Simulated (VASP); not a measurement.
Calculation: r2SCAN meta-GGA, VASP's PBE PAW potentials (set 64) (plane waves; VASP).

The input files of a VASP run:

POSCAR:
```
Tb
1
    1.8358360714    -3.1797608693     0.0000000000
    1.8358360714     3.1797608693     0.0000000000
    0.0000000000     0.0000000000     5.6045955640
Tb
2
Direct
  0.3333330000   0.6666670000   0.2500000000
  0.6666670000   0.3333330000   0.7500000000
```

### INCAR
```
LASPH=T   # aspherical one-centre terms
ENCUT=520   # plane-wave cut-off (eV)
ISMEAR=1   # Methfessel-Paxton
EDIFF=1E-7   # SCF stop (eV)
METAGGA=R2SCAN
SIGMA=0.1   # width (eV)
LMIXTAU=T
ISIF=4
LCHARG=F
EDIFFG=-0.01   # ionic stop
LREAL=F
PREC=Accurate
IBRION=2   # conjugate gradients
NSW=30
LWAVE=F
ALGO=Normal   # blocked Davidson
LMAXMIX=6   # l cut-off of mixed one-centre charges
SYSTEM=Tb
NELM=100   # most electronic steps
```

### KPOINTS
```
K-points
0
G
  11 11 7
```

POTCAR, in this order: Tb_3 (PBE.64 set). Program: vasp_std.

Output of the run:

**OUTCAR**
```
 ion  position               nearest neighbor table
   1  0.333  0.667  0.250-   2 3.51   2 3.51   2 3.51   2 3.51   2 3.51   2 3.51
   2  0.667  0.333  0.750-   1 3.51   1 3.51   1 3.51   1 3.51   1 3.51   1 3.51
  LATTYP: Found a hexagonal cell.
 ALAT       =     3.6716717265
 C/A-ratio  =     1.5264424441
 Subroutine PRICEL returns:
 Original cell was already a primitive cell.
 Subroutine GETGRP returns: Found 24 space group operations
The static configuration has the point symmetry D_3d.
 The point group associated with its full space group is D_6h.
The dynamic configuration has the point symmetry D_3d.
 Subroutine INISYM returns: Found 24 space group operations
 Subroutine IBZKPT returns following result:
 Found     64 irreducible k-points:

 Following reciprocal coordinates:
            Coordinates               Weight
  0.000000  0.000000  0.000000      1.000000
  0.090909 -0.000000  0.000000      6.000000
  0.181818 -0.000000  0.000000      6.000000
  0.272727  0.000000  0.000000      6.000000
  0.363636 -0.000000  0.000000      6.000000
  0.454545 -0.000000  0.000000      6.000000
  0.090909  0.090909  0.000000      6.000000
  0.181818  0.090909  0.000000     12.000000
  0.272727  0.090909  0.000000     12.000000
  0.363636  0.090909  0.000000     12.000000
  0.454545  0.090909  0.000000      6.000000
  0.181818  0.181818  0.000000      6.000000
  0.272727  0.181818  0.000000     12.000000
  0.363636  0.181818  0.000000     12.000000
  0.272727  0.272727  0.000000      6.000000
  0.363636  0.272727  0.000000      6.000000
  0.000000  0.000000  0.142857      2.000000
  0.090909 -0.000000  0.142857     12.000000
  0.181818 -0.000000  0.142857     12.000000
  0.272727  0.000000  0.142857     12.000000
  0.363636 -0.000000  0.142857     12.000000
  0.454545 -0.000000  0.142857     12.000000
  0.090909  0.090909  0.142857     12.000000
  0.181818  0.090909  0.142857     24.000000
  0.272727  0.090909  0.142857     24.000000
  0.363636  0.090909  0.142857     24.000000
  0.454545  0.090909  0.142857     12.000000
  0.181818  0.181818  0.142857     12.000000
  0.272727  0.181818  0.142857     24.000000
  0.363636  0.181818  0.142857     24.000000
  0.272727  0.272727  0.142857     12.000000
  0.363636  0.272727  0.142857     12.000000
  0.000000  0.000000  0.285714      2.000000
  0.090909 -0.000000  0.285714     12.000000
  0.181818 -0.000000  0.285714     12.000000
  0.272727  0.000000  0.285714     12.000000
  0.363636 -0.000000  0.285714     12.000000
  0.454545 -0.000000  0.285714     12.000000
  0.090909  0.090909  0.285714     12.000000
  0.181818  0.090909  0.285714     24.000000
   k-points           NKPTS =     64   k-points in BZ     NKDIM =     64   number of bands    NBANDS=     13
   number of dos      NEDOS =    301   number of ions     NIONS =      2
   total plane-waves  NPLWV =  32928
   dimension x,y,z NGX =    28 NGY =   28 NGZ =   42
   dimension x,y,z NGXF=    56 NGYF=   56 NGZF=   84
   ions per type =               2
   PREC   = accura    normal or accurate (medium, high low for compatibility)
   ISTART =      0    job   : 0-new  1-cont  2-samecut
   ICHARG =      2    charge: 1-file 2-atom 10-const
   ISPIN  =      1    spin polarized calculation?
   LNONCOLLINEAR =      F non collinear calculations
   LSORBIT =      F    spin-orbit coupling
   INIWAV =      1    electr: 0-lowe 1-rand  2-diag
   ENCUT  =  520.0 eV  38.22 Ry    6.18 a.u.   6.83  6.83 10.42*2*pi/ulx,y,z
   NELM   =    100;   NELMIN=  2; NELMDL= -5     # of ELM steps
   EDIFF  = 0.1E-06   stopping-criterion for ELM
   LREAL  =      F    real-space projection
...
```

### OSZICAR
```
       N       E                     dE             d eps       ncg     rms          rms(c)
DAV:   1    -0.994853199675E+01   -0.99485E+01   -0.92120E+03  1664   0.128E+03
DAV:   2    -0.623992123212E+02   -0.52451E+02   -0.51569E+02  1714   0.270E+02
DAV:   3    -0.648269566585E+02   -0.24277E+01   -0.22556E+01  2309   0.329E+01
DAV:   4    -0.648812798055E+02   -0.54323E-01   -0.53851E-01  1971   0.509E+00
DAV:   5    -0.648832671161E+02   -0.19873E-02   -0.19841E-02  2518   0.735E-01    0.280E+01
DAV:   6    -0.627527833788E+02    0.21305E+01   -0.40194E-01  1719   0.699E+00    0.152E+01
DAV:   7    -0.612370622626E+02    0.15157E+01   -0.58595E-01  1964   0.760E+00    0.174E+00
DAV:   8    -0.624770440429E+02   -0.12400E+01   -0.57278E-01  1834   0.685E+00    0.378E+00
DAV:   9    -0.625450978099E+02   -0.68054E-01   -0.27962E-02  1849   0.149E+00    0.175E+00
DAV:  10    -0.624053918389E+02    0.13971E+00   -0.23309E-02  1709   0.200E+00    0.181E+00
DAV:  11    -0.624034964717E+02    0.18954E-02   -0.23183E-03  2044   0.526E-01    0.138E+00
DAV:  12    -0.624192291823E+02   -0.15733E-01   -0.68395E-02  1664   0.328E+00    0.902E-01
DAV:  13    -0.624170349575E+02    0.21942E-02   -0.89398E-04  1999   0.289E-01    0.101E+00
DAV:  14    -0.624233546727E+02   -0.63197E-02   -0.26953E-03  1694   0.542E-01    0.726E-01
DAV:  15    -0.624244161625E+02   -0.10615E-02   -0.34742E-04  1924   0.165E-01    0.645E-01
DAV:  16    -0.624261964482E+02   -0.17803E-02   -0.60148E-04  1714   0.273E-01    0.419E-01
DAV:  17    -0.624264354501E+02   -0.23900E-03   -0.14432E-04  1954   0.120E-01    0.504E-01
DAV:  18    -0.624265843008E+02   -0.14885E-03   -0.80446E-05  1869   0.882E-02    0.421E-01
DAV:  19    -0.624266723897E+02   -0.88089E-04   -0.36167E-04  1684   0.171E-01    0.367E-01
DAV:  20    -0.624265241562E+02    0.14823E-03   -0.65058E-05  1834   0.891E-02    0.241E-01
DAV:  21    -0.624265777690E+02   -0.53613E-04   -0.41479E-05  1729   0.825E-02    0.154E-01
DAV:  22    -0.624265854629E+02   -0.76940E-05   -0.24170E-05  1759   0.385E-02    0.101E-01
DAV:  23    -0.624265752573E+02    0.10206E-04   -0.10133E-05  1819   0.411E-02    0.382E-02
DAV:  24    -0.624265793275E+02   -0.40702E-05   -0.90580E-06  1714   0.312E-02    0.127E-02
DAV:  25    -0.624265695117E+02    0.98158E-05   -0.98313E-07  1799   0.137E-02    0.732E-03
DAV:  26    -0.624265725222E+02   -0.30105E-05   -0.21336E-07  1818   0.690E-03    0.201E-03
DAV:  27    -0.624265705605E+02    0.19617E-05   -0.78437E-08   942   0.388E-03    0.492E-04
DAV:  28    -0.624265700689E+02    0.49158E-06   -0.23786E-08   892   0.156E-03    0.813E-04
DAV:  29    -0.624265707663E+02   -0.69738E-06   -0.77681E-09   892   0.119E-03    0.304E-04
DAV:  30    -0.624265701984E+02    0.56787E-06   -0.66734E-09   892   0.100E-03    0.156E-04
DAV:  31    -0.624265703590E+02   -0.16056E-06   -0.11027E-09   892   0.347E-04    0.120E-04
DAV:  32    -0.624265703433E+02    0.15709E-07   -0.20620E-10   892   0.144E-04
   1 F= -.62426570E+02 E0= -.62425505E+02  d E =-.624266E+02
       N       E                     dE             d eps       ncg     rms          rms(c)
DAV:   1    -0.624292298727E+02   -0.26595E-02   -0.11784E-01  1674   0.260E+00    0.214E-01
DAV:   2    -0.624277252615E+02    0.15046E-02   -0.25275E-03  1944   0.416E-01    0.141E-01
DAV:   3    -0.624276661150E+02    0.59146E-04   -0.41443E-04  1897   0.215E-01    0.628E-02
DAV:   4    -0.624275860714E+02    0.80044E-04   -0.28130E-04  2044   0.135E-01    0.319E-02
DAV:   5    -0.624276102481E+02   -0.24177E-04   -0.87027E-05  1689   0.938E-02    0.229E-02
DAV:   6    -0.624276138981E+02   -0.36500E-05   -0.95598E-06  2002   0.313E-02    0.788E-03
DAV:   7    -0.624276137652E+02    0.13282E-06   -0.38251E-06  1959   0.187E-02    0.316E-03
DAV:   8    -0.624276134255E+02    0.33977E-06   -0.46150E-07  1789   0.708E-03    0.152E-03
DAV:   9    -0.624276136650E+02   -0.23953E-06   -0.13743E-07  1533   0.381E-03    0.500E-04
DAV:  10    -0.624276135141E+02    0.15087E-06   -0.35005E-08   897   0.189E-03    0.289E-04
DAV:  11    -0.624276135039E+02    0.10264E-07   -0.28421E-09   857   0.708E-04
   2 F= -.62427614E+02 E0= -.62426691E+02  d E =-.104316E-02
       N       E                     dE             d eps       ncg     rms          rms(c)
DAV:   1    -0.624292184455E+02   -0.16049E-02   -0.92647E-02  1664   0.230E+00    0.193E-01
DAV:   2    -0.624280078509E+02    0.12106E-02   -0.19905E-03  1969   0.369E-01    0.126E-01
DAV:   3    -0.624279557927E+02    0.52058E-04   -0.33848E-04  1887   0.194E-01    0.549E-02
DAV:   4    -0.624278961301E+02    0.59663E-04   -0.22455E-04  2067   0.120E-01    0.280E-02
DAV:   5    -0.624279143151E+02   -0.18185E-04   -0.68516E-05  1679   0.836E-02    0.204E-02
DAV:   6    -0.624279175154E+02   -0.32003E-05   -0.78982E-06  2002   0.286E-02    0.749E-03
DAV:   7    -0.624279173148E+02    0.20061E-06   -0.30425E-06  1959   0.167E-02    0.264E-03
DAV:   8    -0.624279170443E+02    0.27056E-06   -0.32618E-07  1794   0.585E-03    0.141E-03
DAV:   9    -0.624279172492E+02   -0.20493E-06   -0.11555E-07  1352   0.351E-03    0.500E-04
DAV:  10    -0.624279171194E+02    0.12981E-06   -0.31812E-08   877   0.174E-03    0.296E-04
DAV:  11    -0.624279171088E+02    0.10577E-07   -0.24992E-09   877   0.668E-04
   3 F= -.62427917E+02 E0= -.62427067E+02  d E =-.134677E-02
```

### OUTCAR
```
------------------------ aborting loop because EDIFF is reached ----------------------------------------
  FORCE on cell =-STRESS in cart. coord.  units (eV):
  Direction    XX          YY          ZZ          XY          YZ          ZX
  --------------------------------------------------------------------------------------
  Total        0.0133105      0.0133105      0.0155481      0.0000000      0.0000000      0.0000000
  in kB        0.3259134      0.3259133      0.3807019      0.0000000      0.0000000      0.0000000
  external PRESSURE =       0.3441762 kB  Pullay stress =       0.0000000 kB
  volume of cell :       65.43
      direct lattice vectors                 reciprocal lattice vectors
     1.827631060 -3.165549378  0.000000000     0.273578191 -0.157950466  0.000000000
     1.827631060  3.165549378 -0.000000000     0.273578191  0.157950466  0.000000000
    -0.000000000 -0.000000000  5.655031332    -0.000000000  0.000000000  0.176833680
 POSITION                                       TOTAL-FORCE (eV/Angst)
 -----------------------------------------------------------------------------------
      1.82763      1.05519      1.41376        -0.000000      0.000000     -0.000000
      1.82763     -1.05519      4.24127         0.000000     -0.000000      0.000000
 -----------------------------------------------------------------------------------
    total drift:                                0.000000      0.000114     -0.000010
  FREE ENERGIE OF THE ION-ELECTRON SYSTEM (eV)
  ---------------------------------------------------
  free  energy   TOTEN  =       -62.4279171088 eV

  energy  without entropy=      -62.4253662654  energy(sigma->0) =      -62.42706683

 reached required accuracy - stopping structural energy minimisation
```
(Selected blocks of OUTCAR.)

CONTCAR:
```
Tb
   1.00000000000000
     1.8276310604664958   -3.1655493783692732    0.0000000000000000
     1.8276310604664958    3.1655493783692732   -0.0000000000000000
    -0.0000000000000000   -0.0000000000000000    5.6550313321605552
  Tb
     2
Direct
     0.3333330000000032    0.6666669999999968    0.2500000000000000
     0.6666669999999968    0.3333330000000032    0.7500000000000000
```

### OUTCAR
```
 val. band max:        3.0870680135   @ k =   0.3636   0.1818   0.2857

 cond. band min:       3.0971052720   @ k =   0.4545   0.0909   0.4286


 Fermi energy:         3.0921408976

 k-point     1 :       0.0000    0.0000    0.0000
  band No.  band energies     occupation
      1     -20.7699      2.00000
      2     -20.1620      2.00000
      3     -20.1620      2.00000
      4     -20.0437      2.00000
      5     -20.0437      2.00000
      6     -19.9932      2.00000
      7      -2.0107      2.00000
      8       0.9918      2.00000
      9       4.3900     -0.00000
     10       5.0313     -0.00000
     11       5.0313     -0.00000
     12       5.5548      0.00000
     13       5.8114      0.00000

 k-point     2 :       0.0909   -0.0000    0.0000
  band No.  band energies     occupation
      1     -20.7512      2.00000
      2     -20.1984      2.00000
      3     -20.1747      2.00000
      4     -20.0823      2.00000
      5     -20.0478      2.00000
      6     -20.0025      2.00000
      7      -1.8125      2.00000
      8       1.1752      2.00000
      9       4.1489     -0.00000
     10       4.5734     -0.00000
     11       5.2199      0.00000
     12       5.5810      0.00000
     13       5.8850      0.00000

 k-point     3 :       0.1818   -0.0000    0.0000
  band No.  band energies     occupation
      1     -20.6982      2.00000
      2     -20.2965      2.00000
      3     -20.2076      2.00000
      4     -20.1825      2.00000
      5     -20.0601      2.00000
      6     -20.0304      2.00000
      7      -1.2523      2.00000
      8       1.6441      2.00000
      9       3.5736     -0.00000
     10       3.8819     -0.00000
     11       5.1154      0.00000
     12       5.5669      0.00000
     13       5.6273      0.00000

 k-point     4 :       0.2727    0.0000    0.0000
  band No.  band energies     occupation
      1     -20.6194      2.00000
      2     -20.4258      2.00000
      3     -20.3068      2.00000
...
```

The 4f electrons are frozen in the core of the lanthanide potential, so 4f levels and their magnetism are missing.

The crystal is Tb, a metal, in the hcp structure. This run relaxes the cell's shape at fixed volume. Symmetry was kept, so distortions that lower it aren't found.
